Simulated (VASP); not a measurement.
Level of theory: SCAN meta-GGA, VASP's PBE PAW potentials (set 64) (plane waves; VASP).

A VASP calculation is set up with these files.

File POSCAR:
```
SnSe
1
    2.1358208472    -5.9484490183    -0.0000000000
    2.1358208472     5.9484490183     0.0000000000
    0.0000000000    -0.0000000000     4.2422487492
Sn Se
2 2
Direct
  0.8741964981   0.1258035019   0.2500000000
  0.1258035019   0.8741964981   0.7500000000
  0.6467029679   0.3532970321   0.2500000000
  0.3532970321   0.6467029679   0.7500000000
```

**KPOINTS**
```
Automatic
0
gamma
 5 5 5
```

### INCAR
```
# general
SYSTEM =SnSe
PREC   =Accurate
ENCUT  =400
LREAL  =F
LASPH  =T

# electronic loop
EDIFF  =1E-6
NELM   =100
ALGO   =Normal
LMAXMIX=4
LMIXTAU=T

# smearing
ISMEAR =0
SIGMA  =0.05

# functional
METAGGA=SCAN

# ions
IBRION =2
NSW    =60
ISIF   =3
EDIFFG =-0.02

# output
LWAVE  =F
LCHARG =F
```

POTCAR, in this order: Sn_d Se (PBE.64 set). Program: vasp_std.

### Question
Estimate the energy per atom (σ→0).

### Answer

| Property | Value |
|---|---|
| energy per atom (σ→0) | -28.358 eV/atom |

**OSZICAR**
```
...
DAV:   4    -0.113433537495E+03   -0.12439E-04   -0.57755E-04  1296   0.224E-01    0.925E-03
DAV:   5    -0.113433478082E+03    0.59413E-04   -0.42394E-04  1296   0.179E-01    0.646E-03
DAV:   6    -0.113433442496E+03    0.35586E-04   -0.65663E-05  1344   0.688E-02    0.351E-03
DAV:   7    -0.113433429392E+03    0.13104E-04   -0.46676E-06  1384   0.211E-02    0.150E-03
DAV:   8    -0.113433424644E+03    0.47477E-05   -0.32828E-06  1152   0.179E-02    0.720E-04
DAV:   9    -0.113433422693E+03    0.19510E-05   -0.92706E-07   888   0.977E-03    0.416E-04
DAV:  10    -0.113433421870E+03    0.82313E-06   -0.43468E-07   728   0.634E-03
   2 F= -.11343342E+03 E0= -.11343342E+03  d E =-.131828E-03
```

The structure comes from a measured SnSe entry (Cmcm) of the Crystallography Open Database, whose conditions weren't checked. This run relaxes it. Symmetry was kept, so distortions that lower it aren't found. The start is the result of an earlier pass.
